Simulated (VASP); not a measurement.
Input of a VASP 6.6.1 run:

Contents of INCAR:

```
ALGO = Fast
EDIFF = 1E-6
ENCUT = 520
GGA = PE
ISIF = 2
ISMEAR = 0
LASPH = T
LCHARG = F
LREAL = F
LWAVE = F
NBANDS = 42
NELM = 100
PREC = Accurate
SIGMA = 0.02
```

File KPOINTS:

```
k-points
0
Gamma
  6 6 6
```

POSCAR

```
YCl3
1.0
    5.5424723903      0.0000000000      0.0000000000
    0.0000000000      5.5424723903      0.0000000000
    0.0000000000      0.0000000000      5.5424723903
Y Cl
2 6
Direct
    0.0000000000      0.0000000000      0.0000000000
    0.5000000000      0.5000000000      0.5000000000
    0.2500000000      0.0000000000      0.5000000000
    0.5000000000      0.7500000000      0.0000000000
    0.7500000000      0.0000000000      0.5000000000
    0.5000000000      0.2500000000      0.0000000000
    0.0000000000      0.5000000000      0.7500000000
    0.0000000000      0.5000000000      0.2500000000
```

Potentials or basis: VASP PAW PBE potentials, release 64 (Y_sv, Cl).

Command:

```console
$ cat potpaw_PBE.64/Y_sv/POTCAR potpaw_PBE.64/Cl/POTCAR > POTCAR
$ mpirun -np 1 vasp_std > vasp.out
```

Question: Estimate the band gap on the k mesh.

Answer: 1.41 eV, indirect (least direct gap 1.62 eV).

Question: Estimate the pressure.

Answer: -0.1 GPa.

A k mesh can miss the band edges.

The PBE single point behind this (8 atoms in its input) took 2.5 min of wall time on one MPI rank of AMD EPYC 9R45 (Zen 5). The host was shared, so the time is rough.
